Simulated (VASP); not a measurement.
A convergence study with VASP on MnO2 (rutile): one setting is varied, all else stays as given below, so the limit is that of these other settings. Each run relaxes cell and ions from the cell shown.

```yaml
crystal:
  lattice:
    - [4.40000, 0.00000, 0.00000]
    - [0.00000, 4.40000, 0.00000]
    - [0.00000, 0.00000, 2.87000]
  atoms:
    - { symbol: Mn, position: [0.00000, 0.00000, 0.00000], spin: 3.0 }
    - { symbol: Mn, position: [0.50000, 0.50000, 0.50000], spin: -3.0 }
    - { symbol: O, position: [0.30500, 0.30500, 0.00000] }
    - { symbol: O, position: [0.80500, 0.19500, 0.50000] }
    - { symbol: O, position: [0.19500, 0.80500, 0.50000] }
    - { symbol: O, position: [0.69500, 0.69500, 0.00000] }
```

Method: PBE GGA, VASP's PBE PAW potentials (set 64) (plane waves; VASP 6.6.1). The tightest run used: 700 eV cut-off, 7×7×11 Γ-centred mesh, Gaussian smearing of 0.050 eV, potentials Mn_pv O.

Problem. The settings run are 1×1×2 mesh; 2×2×3 mesh; 3×3×4 mesh; 3×3×5 mesh; 4×4×6 mesh; 5×5×7 mesh; 5×5×8 mesh; 6×6×9 mesh; 7×7×10 mesh; 7×7×11 mesh. From which on does the relaxed volume stay within 0.01 Å³/atom of the tightest run?

Solution. From 3×3×5 mesh on: it is off by 0.007 there and by no more than 0.01 in any finer run, while 3×3×4 mesh is off by 0.011.
| setting | relaxed volume (Å³/atom) | E (eV/atom) | irreducible k-points | difference judged (Å³/atom) |
|---|---|---|---|---|
| 1×1×2 mesh | 9.492 | -7.8405 | 2 | 0.106 |
| 2×2×3 mesh | 9.366 | -7.9770 | 6 | 0.020 |
| 3×3×4 mesh | 9.375 | -7.9880 | 9 | 0.011 |
| 3×3×5 mesh | 9.379 | -7.9881 | 9 | 0.007 |
| 4×4×6 mesh | 9.386 | -7.9896 | 24 | 0.000 |
| 5×5×7 mesh | 9.386 | -7.9897 | 24 | 0.000 |
| 5×5×8 mesh | 9.385 | -7.9897 | 30 | 0.001 |
| 6×6×9 mesh | 9.386 | -7.9897 | 50 | 0.000 |
| 7×7×10 mesh | 9.386 | -7.9897 | 60 | 0.000 |
| 7×7×11 mesh | 9.386 | -7.9897 | 60 | 0.000 |

The compound is MnO2 in the rutile structure.
